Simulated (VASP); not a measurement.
# GaF (F-43m) in VASP: notebook

One crystal, GaF, is run at these levels: revPBE+D4, PBE; tasks: relaxation of cell and atoms.

Program: VASP 6.6.1. These are calculated values, not measurements. Logs are shortened: lines on timing, memory, paths and dates and some standing lists are left out, and cuts for length are marked.

### Step 1. The crystal as given

It takes space group F-43m (No. 216, cubic). Conventional cell: a = 5.154 Å, b = 5.154 Å, c = 5.154 Å, α = 90.00°, β = 90.00°, γ = 90.00°. Around Ga (site symmetry -43m) lie 4 F at 2.23 Å. Around F (site symmetry -43m) lie 4 Ga at 2.23 Å.

The cell was built by a generator and needn't be a form met in nature.

### Step 2. Relaxation of cell and atoms, revPBE+D4

INCAR

```
  PREC = Accurate
  ENCUT = 600
  EDIFF = 1E-7
  ISMEAR = -1
  SIGMA = 0.05
  LREAL = False
  LASPH = True
  NELM = 80
  ALGO = Normal
  ISIF = 3
  LWAVE = False
  LCHARG = False
  GGA = RE
  IVDW = 13
  IBRION = 2
  NSW = 60
  EDIFFG = -0.02
```

KPOINTS

```
Automatic mesh
0
Gamma
  9 9 9
```

POSCAR

```
GaF
1.0
    0.0000000000      2.5769602800      2.5769602800
    2.5769602800      0.0000000000      2.5769602800
    2.5769602800      2.5769602800      0.0000000000
Ga F
1 1
Direct
    0.2500000000      0.2500000000      0.2500000000
    0.0000000000      0.0000000000      0.0000000000
```

Potentials or basis: VASP PAW PBE potentials, release 64 (Ga_d, F).

The run is started by

```bash
cat potpaw_PBE.64/Ga_d/POTCAR potpaw_PBE.64/F/POTCAR > POTCAR
mpirun -np 1 vasp_std > vasp.out
```

OUTCAR:

```text
PREC = Accurate
   ENCUT = 600
   EDIFF = 1E-7
   ISMEAR = -1
   LREAL = False
   LASPH = True
   NELM = 80
   ISIF = 3
   GGA = RE
   IVDW = 13
   IBRION = 2
   NSW = 60
   EDIFFG = -0.02

 ion  position               nearest neighbor table
   1  0.250  0.250  0.250-   2 2.23   2 2.23   2 2.23   2 2.23
   2  0.000  0.000  0.000-   1 2.23   1 2.23   1 2.23   1 2.23

  LATTYP: Found a face centered cubic cell.
 ALAT       =     5.1539205600

  Lattice vectors:

 A1 = (   0.0000000000,   2.5769602800,   2.5769602800)
 A2 = (   2.5769602800,   0.0000000000,   2.5769602800)
 A3 = (   2.5769602800,   2.5769602800,   0.0000000000)

Analysis of symmetry for initial positions (statically):
=====================================================================
 Subroutine PRICEL returns:
 Original cell was already a primitive cell.

 Routine SETGRP: Setting up the symmetry group for a
 face centered cubic supercell.

 Subroutine GETGRP returns: Found 24 space group operations
 (whereof 24 operations were pure point group operations)
 out of a pool of 48 trial point group operations.

The static configuration has the point symmetry T_d .

Analysis of symmetry for dynamics (positions and initial velocities):
=====================================================================
 Subroutine PRICEL returns:
 Original cell was already a primitive cell.

 Routine SETGRP: Setting up the symmetry group for a
 face centered cubic supercell.

 Subroutine GETGRP returns: Found 24 space group operations
 (whereof 24 operations were pure point group operations)
 out of a pool of 48 trial point group operations.

The dynamic configuration has the point symmetry T_d .

 Subroutine INISYM returns: Found 24 space group operations
 (whereof 24 operations are pure point group operations),
 and found     1 'primitive' translations

----------------------------------------------------------------------------------------

                                     Primitive cell

  volume of cell :      34.2258

  direct lattice vectors                    reciprocal lattice vectors
     0.000000000  2.576960280  2.576960280    -0.194027050  0.194027050  0.194027050
     2.576960280  0.000000000  2.576960280     0.194027050 -0.194027050  0.194027050
     2.576960280  2.576960280  0.000000000     0.194027050  0.194027050 -0.194027050

  length of vectors
     3.644372178  3.644372178  3.644372178     0.336064708  0.336064708  0.336064708

  position of ions in fractional coordinates (direct lattice)
     0.250000000  0.250000000  0.250000000
     0.000000000  0.000000000  0.000000000

  ion indices of the primitive-cell ions
   primitive index   ion index
                 1           1
                 2           2

----------------------------------------------------------------------------------------

 KPOINTS: Automatic mesh

Automatic generation of k-mesh.
 Grid dimensions read from file:
 generate k-points for:    9    9    9

 Generating k-lattice:

  Cartesian coordinates                     Fractional coordinates (reciprocal lattice)
    -0.021558561  0.021558561  0.021558561     0.111111111  0.000000000  0.000000000
     0.021558561 -0.021558561  0.021558561     0.000000000  0.111111111  0.000000000
     0.021558561  0.021558561 -0.021558561     0.000000000  0.000000000  0.111111111

  Length of vectors
     0.037340523  0.037340523  0.037340523

  Shift w.r.t. Gamma in fractional coordinates (k-lattice)
     0.000000000  0.000000000  0.000000000

 Subroutine IBZKPT returns following result:
 ===========================================

 Found     35 irreducible k-points:

 Following reciprocal coordinates:
            Coordinates               Weight
  0.000000  0.000000  0.000000      1.000000
  0.111111  0.000000  0.000000      8.000000
  0.222222  0.000000  0.000000      8.000000
  0.333333  0.000000  0.000000      8.000000
  0.444444  0.000000  0.000000      8.000000
  0.111111  0.111111  0.000000      6.000000
[... 16 lines left out ...]
 -0.333333  0.333333  0.000000     12.000000
  0.444444  0.444444  0.000000      6.000000
 [... further k-points ...]
   k-points           NKPTS =     35   k-points in BZ     NKDIM =     35   number of bands    NBANDS=     14
   number of dos      NEDOS =    301   number of ions     NIONS =      2
   total plane-waves  NPLWV =  27000
   dimension x,y,z NGX =    30 NGY =   30 NGZ =   30
   dimension x,y,z NGXF=    60 NGYF=   60 NGZF=   60
   ions per type =               1   1
   NGX,Y,Z   is equivalent  to a cutoff of  13.69, 13.69, 13.69 a.u.
   NGXF,Y,Z  is equivalent  to a cutoff of  27.37, 27.37, 27.37 a.u.
 SYSTEM =  unknown system
   PREC   = accura    normal or accurate (medium, high low for compatibility)
   ISTART =      0    job   : 0-new  1-cont  2-samecut
   ICHARG =      2    charge: 1-file 2-atom 10-const
   ISPIN  =      1    spin polarized calculation?
   LNONCOLLINEAR =      F non collinear calculations
   LSORBIT =      F    spin-orbit coupling
   LASPH  =      T    aspherical Exc in radial PAW
   ENCUT  =  600.0 eV  44.10 Ry    6.64 a.u.   7.28  7.28  7.28*2*pi/ulx,y,z
   NELM   =     80;   NELMIN=  2; NELMDL= -5     # of ELM steps
   EDIFF  = 0.1E-06   stopping-criterion for ELM
   LREAL  =      F    real-space projection
   EDIFFG = -.2E-01   stopping-criterion for IOM
   NSW    =     60    number of steps for IOM
   IBRION =      2    ionic relax: 0-MD 1-quasi-New 2-CG
   NFREE  =      1    steps in history (QN), initial steepest desc. (CG)
   ISIF   =      3    stress and relaxation
   ISYM   =      2    0-nonsym 1-usesym 2-fastsym
   POTIM  = 0.5000    time-step for ionic-motion
   TEBEG  =    0.0;   TEEND  =   0.0 temperature during run
   PSTRESS=    0.0 pullay stress
   NELECT =      20.0000    total number of electrons
   NUPDOWN=      -1.0000    fix difference up-down
   EMIN   =  10.00;   EMAX   =-10.00  energy-range for DOS
   EFERMI =   0.00;   METHOD = LEGACY
   ISMEAR =    -1;   SIGMA  =   0.05  broadening in eV -4-tet -1-fermi 0-gaus
   EFERMI_NEDOS =   21; number of points for ismear=-14 and -15
   IALGO  =     38    algorithm
   IMIX   =      4    mixing-type and parameters
     AMIX     =   0.40;   BMIX     =  1.00
     AMIX_MAG =   1.60;   BMIX_MAG =  1.00
  volume/ion in A,a.u.               =      17.11       115.48
  Fermi-wavevector in a.u.,A,eV,Ry     =   1.368675  2.586421 25.487415  1.873272
  Thomas-Fermi vector in A             =   2.494618
   LORBIT       =      0    0 simple, 1 ext, 2 COOP (PROOUT), +10 PAW based schemes
   GGA     = RE    functional components
   LHFCALC =     F    Hartree Fock is set to
   AEXX    =    0.0000 exact exchange contribution
   IVDW    =    13    specifies the selected vdW correction
   LEPSILON=     F    determine dielectric tensor
   LRPA    =     F    only Hartree local field effects (RPA)
 conjugate gradient relaxation of ions
 non-spin polarized calculation
  energy-cutoff  :      600.00
  volume of cell :       34.23
 maximum number of plane-waves:      1158
 NGX is ok and might be reduce to    30
   NGX = 15   NGY = 15   NGZ = 15

--------------------------------------- Ionic step        1  -------------------------------------------

 number of electron      19.9999992 magnetization

 Free energy of the ion-electron system (eV)
  ---------------------------------------------------
  ext. energy  EPLUGINS =         0.00000000
  ---------------------------------------------------
  free energy    TOTEN  =        -6.52391614 eV

  energy without entropy =       -6.52391421  energy(sigma->0) =       -6.52391518

------------------------ aborting loop because EDIFF is reached ----------------------------------------

  DFT-D4 for vdW energy calculation

  Edisp (eV):   -0.71523
[... 71 lines left out ...]
--------------------------------------- Ionic step        3  -------------------------------------------

 number of electron      20.0000038 magnetization

 E-fermi :  -1.5787     XC(G=0):  -5.8752

 val. band max:       -2.7638573734   @ k =  -0.3333   0.4444   0.1111
 cond. band min:       0.7000700875   @ k =   0.4444   0.4444   0.0000
 fundamental gap:      3.4639274609
 Fermi energy:        -1.5787282863

 k-point     1 :       0.0000    0.0000    0.0000
  band No.  band energies     occupation
      1     -22.2133      2.00000
      2     -15.9919      2.00000
      3     -15.9919      2.00000
      4     -15.9905      2.00000
      5     -15.9905      2.00000
      6     -15.9905      2.00000
      7      -5.6989      2.00000
      8      -3.7395      2.00000
      9      -3.7395      2.00000
     10      -3.7395      2.00000
     11       3.0416      0.00000
     12       3.0416      0.00000
     13       3.0417      0.00000
     14       5.7202      0.00000
[... 377 lines left out ...]
      1     -22.2046      2.00000
      2     -15.9936      2.00000
      3     -15.9904      2.00000
      4     -15.9860      2.00000
      5     -15.9860      2.00000
      6     -15.9856      2.00000
      7      -5.7805      2.00000
      8      -3.9337      2.00000
      9      -3.9336      2.00000
     10      -2.8069      2.00000
     11       0.7001      0.00000
     12       2.7535      0.00000
     13       2.7535      0.00000
     14       5.6590      0.00000

 [... further k-points ...]

------------------------ aborting loop because EDIFF is reached ----------------------------------------

  DFT-D4 for vdW energy calculation

  Edisp (eV):   -0.58400
[... 191 lines left out ...]
--------------------------------------- Ionic step        8  -------------------------------------------

 number of electron      20.0000011 magnetization

 Free energy of the ion-electron system (eV)
  ---------------------------------------------------
  ext. energy  EPLUGINS =         0.00000000
  ---------------------------------------------------
  free energy    TOTEN  =        -7.05571201 eV

  energy without entropy =       -7.05571201  energy(sigma->0) =       -7.05571201

 E-fermi :   1.4100     XC(G=0):  -7.8019

 val. band max:        0.3013942445   @ k =  -0.4444   0.4444   0.0000
 cond. band min:       2.7072048856   @ k =   0.4444   0.4444   0.0000
 fundamental gap:      2.4058106411
 Fermi energy:         1.4100230662

 k-point     1 :       0.0000    0.0000    0.0000
  band No.  band energies     occupation
      1     -21.7549      2.00000
      2     -13.2226      2.00000
      3     -13.2226      2.00000
      4     -13.2226      2.00000
      5     -13.1993      2.00000
      6     -13.1993      2.00000
      7      -3.6700      2.00000
      8      -3.0968      2.00000
      9      -3.0968      2.00000
     10      -3.0968      2.00000
     11       6.8786      0.00000
     12       6.8786      0.00000
     13       6.8786      0.00000
     14      10.5769      0.00000
[... 377 lines left out ...]
      1     -21.6968      2.00000
      2     -13.2141      2.00000
      3     -13.1918      2.00000
      4     -13.1918      2.00000
      5     -13.1903      2.00000
      6     -13.1831      2.00000
      7      -4.9044      2.00000
      8      -3.5016      2.00000
      9      -3.5016      2.00000
     10       0.1711      2.00000
     11       2.7072      0.00000
     12       6.4787      0.00000
     13       6.4787      0.00000
     14       8.1892      0.00000

 [... further k-points ...]

------------------------ aborting loop because EDIFF is reached ----------------------------------------

  DFT-D4 for vdW energy calculation

  Edisp (eV):   -0.81245
[... 25 lines left out ...]
  FREE ENERGIE OF THE ION-ELECTRON SYSTEM (eV)
  ---------------------------------------------------
  free  energy   TOTEN  =        -7.8681594265 eV

  energy  without entropy=       -7.8681594265  energy(sigma->0) =       -7.86815943

 reached required accuracy - stopping structural energy minimisation
```

Wall time 2.9 min (1 thread of AMD EPYC 7R13 (Zen 3), shared host); peak memory 0.15 GiB.

Results:

```yaml
Free_energy: -7.8682 eV
Relaxed_volume: 22.53 Å³/atom
Relaxed_cell: a = 3.995 Å, b = 3.995 Å, c = 3.995 Å, α = 60.00°, β = 60.00°, γ = 60.00°
Space_group_after_relaxing_to_0.05_Å: F-43m (No. 216)
Energy_gained_by_relaxing: 314.5 meV/atom
Ionic_steps: 8
Pressure_after_relaxing: -0.1 GPa
Band_gap_on_the_k_mesh: 2.41 eV, indirect (least direct gap 2.42 eV)
Dispersion_energy_per_atom: -0.406 eV
```

Step by step:
```
step  energy change (eV)  largest force (eV/Å)  pressure (GPa)  volume (Å³)
   1              0.0000                0.0000           13.52        34.23
   2             -0.5676                0.0000            9.04        41.89
   3              0.3113                0.0000          -10.48        71.56
   4             -0.5881                0.0000           -1.35        50.68
   5             -0.5999                0.0000           -1.41        49.27
   6             -0.6284                0.0000           -0.42        45.48
   7             -0.6272                0.0000            0.85        44.28
   8             -0.6290                0.0000           -0.07        45.07
```

Final structure:
```xyz
2
Lattice="0.0000 2.8245 2.8245 2.8245 0.0000 2.8245 2.8245 2.8245 0.0000" Properties=species:S:1:pos:R:3 pbc="T T T"
Ga    1.4123    1.4123    1.4123
F     0.0000    0.0000    0.0000
```

Levels at points of the mesh, in eV from the valence-band top:
| k point | band 8 | band 9 | band 10 | band 11 | band 12 | band 13 |
| --- | --- | --- | --- | --- | --- | --- |
| (0.00, 0.00, 0.00) | -3.40 | -3.40 | -3.40 | 6.58 | 6.58 | 6.58 |

Caveat: the volume moved by over 15 % at a fixed basis, so the end points are rough; the PAW data sets were made with another functional, which shifts forces and pressure a little; an odd mesh through Γ misses points on the zone boundary, where band edges often lie. As with any semilocal functional, this revPBE gap is likely too small.

### Step 3. Relaxation of cell and atoms, PBE

INCAR

```
SYSTEM = GaF
  PREC = Accurate
  ENCUT = 580
  EDIFF = 1E-7
  ISMEAR = -1
  SIGMA = 0.05
  LREAL = .FALSE.
  LASPH = .TRUE.
  NELM = 100
  ALGO = Normal
  ISIF = 3
  LWAVE = .FALSE.
  LCHARG = .FALSE.
  GGA = PE
  IBRION = 2
  NSW = 60
  EDIFFG = -0.01
```

KPOINTS

```
regular mesh
0
G
  9 9 9
  0 0 0
```

POSCAR is that of step 2.

Potentials or basis: VASP PAW PBE potentials, release 64 (Ga, F).

The run is started by

```bash
cat potpaw_PBE.64/Ga/POTCAR potpaw_PBE.64/F/POTCAR > POTCAR
mpirun -np 1 vasp_std > vasp.out
```

Run time: 22 s. Hardware: 1 thread of Intel Xeon 6975P-C (Granite Rapids), shared host; peak memory 0.18 GiB.

Results (log left out):

- Free energy: -7.5749 eV
- Relaxed volume: 22.29 Å³/atom
- Relaxed cell: a = 3.980 Å, b = 3.980 Å, c = 3.980 Å, α = 60.00°, β = 60.00°, γ = 60.00°
- Space group after relaxing (to 0.05 Å): F-43m (No. 216)
- Energy gained by relaxing: 174.0 meV/atom
- Ionic steps: 4
- Pressure after relaxing: 0.0 GPa
- Band gap on the k mesh: 2.29 eV, indirect (least direct gap 2.31 eV)

The path:
| step | energy change (eV) | largest force (eV/Å) | pressure (GPa) | volume (Å³) |
| --- | --- | --- | --- | --- |
| 1 | 0.0000 | 0.0000 | 13.26 | 34.23 |
| 2 | -0.3287 | 0.0000 | 2.31 | 41.73 |
| 3 | -0.3441 | 0.0000 | -0.93 | 45.89 |
| 4 | -0.3480 | 0.0000 | -0.03 | 44.59 |

Final structure:
```cif
data_structure
_symmetry_space_group_name_H-M 'P 1'
_symmetry_Int_Tables_number 1
_cell_length_a 3.9802
_cell_length_b 3.9802
_cell_length_c 3.9802
_cell_angle_alpha 60.000
_cell_angle_beta 60.000
_cell_angle_gamma 60.000
_cell_volume 44.59
loop_
_atom_site_label
_atom_site_type_symbol
_atom_site_fract_x
_atom_site_fract_y
_atom_site_fract_z
_atom_site_occupancy
Ga1 Ga 0.25000 0.25000 0.25000 1
F1 F 0.00000 0.00000 0.00000 1
```

Levels at points of the mesh, in eV from the valence-band top:
```
           k point  band 1  band 2  band 3  band 4  band 5  band 6  band 7  band 8  band 9
(0.00, 0.00, 0.00)  -22.03   -4.06   -3.48   -3.48   -3.48    6.57    6.57    6.57   10.10
```

Caveat: the volume moved by over 15 % at a fixed basis, so the end points are rough; an odd mesh through Γ misses points on the zone boundary, where band edges often lie. Expect the measured gap to be larger: semilocal functionals such as PBE lack the derivative discontinuity.

### Step 4. For comparison

An earlier run on the cell as given: functional PBE; potentials or basis VASP PAW PBE potentials, release 64 (Ga_d, F); cutoff 520 eV; k mesh 9 × 9 × 9; occupations fermi-dirac, width 0.05 eV; no spin polarisation.

* Pressure: 14.5 GPa
* Band gap on the k mesh: 1.01 eV, direct

### Step 5. The runs side by side

| task | level | potentials or basis | cell | cutoff (eV) | gap on the mesh (eV) | pressure (GPa) | relaxed volume (Å³/atom) |
| --- | --- | --- | --- | --- | --- | --- | --- |
| relaxation of cell and atoms | revPBE+D4 | VASP PAW PBE potentials, release 64 (Ga_d, F) | relaxed | 600 | 2.41 | -0.1 | 22.53 |
| relaxation of cell and atoms | PBE | VASP PAW PBE potentials, release 64 (Ga, F) | relaxed | 580 | 2.29 | 0.0 | 22.29 |
| single point | PBE | VASP PAW PBE potentials, release 64 (Ga_d, F) | as given | 520 | 1.01 | 14.5 | - |

Alike in all rows: no spin polarisation; k mesh 9 × 9 × 9; smearing fermi-dirac 0.05 eV.

Caveats: an odd mesh through Γ misses points on the zone boundary, where band edges often lie; the volume moved by over 15 % at a fixed basis, so the end points are rough (some runs); the PAW data sets were made with another functional, which shifts forces and pressure a little (some runs).

Absolute energies hang on the potentials; compare differences alone.
